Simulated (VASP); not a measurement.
Level of theory: SCAN meta-GGA, VASP's PBE PAW potentials (set 64) (plane waves; VASP).

VASP input:

File KPOINTS:
```
kpoints
0
gamma
 1 1 1
0 0 0
```

### INCAR
```
! general
SYSTEM   =  Zn atom
PREC     =  Normal
ENCUT    =  520   ! plane-wave cut-off (eV)
LREAL    =  .False.   ! projection in real space or not
LASPH    =  .True.
ISYM     =  0

! electronic loop
EDIFF    =  1E-6   ! SCF stop (eV)
NELM     =  200
ALGO     =  All
LMAXMIX  =  4
LMIXTAU  =  .True.

! smearing
ISMEAR   =  0   ! Gaussian
SIGMA    =  0.01

! functional
METAGGA  =  SCAN

! spin
ISPIN    =  2   ! spin-polarised
MAGMOM   =  0
NUPDOWN  =  0

! output
LWAVE    =  .False.
LCHARG   =  .False.
LORBIT   =  10
```

**POSCAR**
```
Zn atom
1
   12.0000000000     0.0000000000     0.0000000000
    0.0000000000    12.5000000000     0.0000000000
    0.0000000000     0.0000000000    13.0000000000
Zn
1
Direct
  0.0000000000   0.0000000000   0.0000000000
```

POTCAR, in this order: Zn (PBE.64 set). Program: vasp_gam. Read from the step before: WAVECAR.

What VASP printed:

OSZICAR:
```
       N       E                     dE             d eps       ncg     rms           ort
SDA:   1    -0.119536727270E+02   -0.11954E+02    0.00000E+00    10   0.105E+00   0.000E+00
CGA:   2    -0.119640841862E+02   -0.10411E-01   -0.11200E-01    10   0.116E-01   0.778E-02
CGA:   3    -0.119683991897E+02   -0.43150E-02   -0.43024E-02    10   0.418E-02   0.123E-03
SDA:   4    -0.119692067149E+02   -0.80753E-03   -0.14716E-02    10   0.885E-02  -0.467E-02
CGA:   5    -0.119697707295E+02   -0.56401E-03   -0.81603E-03    10   0.624E-03   0.194E-02
 trl   6    -0.119697659804E+02    0.47490E-05   -0.27556E-04    10   0.761E-03   0.408E-03
SDA:   7    -0.119697448924E+02    0.25837E-04   -0.27556E-04    10   0.224E-03   0.232E-03
CGA:   8    -0.119698600415E+02   -0.11515E-03   -0.11486E-03    10   0.124E-03  -0.139E-04
 trl   9    -0.119698600332E+02    0.82464E-08   -0.72080E-07    10   0.116E-03   0.116E-03
SDA:  10    -0.119698600326E+02    0.88799E-08   -0.72080E-07    10   0.116E-03   0.116E-03
   1 F= -.11969860E+02 E0= -.11969860E+02  d E =-.130838E-17  mag=     0.0000
```

### OUTCAR
```
------------------------ aborting loop because EDIFF is reached ----------------------------------------
  FORCE on cell =-STRESS in cart. coord.  units (eV):
  Direction    XX          YY          ZZ          XY          YZ          ZX
  --------------------------------------------------------------------------------------
  Total       -0.0651809     -0.0793891      0.0539145      0.0000079     -0.0000199      0.0001003
  in kB       -0.0535546     -0.0652284      0.0442977      0.0000065     -0.0000163      0.0000824
  external PRESSURE =      -0.0248284 kB  Pullay stress =       0.0000000 kB
  volume of cell :     1950.00
      direct lattice vectors                 reciprocal lattice vectors
    12.000000000  0.000000000  0.000000000     0.083333333  0.000000000  0.000000000
     0.000000000 12.500000000  0.000000000     0.000000000  0.080000000  0.000000000
     0.000000000  0.000000000 13.000000000     0.000000000  0.000000000  0.076923077
 POSITION                                       TOTAL-FORCE (eV/Angst)
 -----------------------------------------------------------------------------------
      0.00000      0.00000      0.00000         0.000001      0.000004     -0.000001
 -----------------------------------------------------------------------------------
    total drift:                                0.000001      0.000004     -0.000001
  FREE ENERGIE OF THE ION-ELECTRON SYSTEM (eV)
  ---------------------------------------------------
  free  energy   TOTEN  =       -11.9698600326 eV

  energy  without entropy=      -11.9698600326  energy(sigma->0) =      -11.96986003

 total charge

# of ion       s       p       d       tot
------------------------------------------
    1        0.895   0.000   9.743  10.637

 magnetization (x)

# of ion       s       p       d       tot
------------------------------------------
    1        0.000   0.000   0.000   0.000
```
(Selected blocks of OUTCAR.)

The atom is in its closed-shell ground state, with the 3d and 4s shells full.

The cell is a free atom in a box.
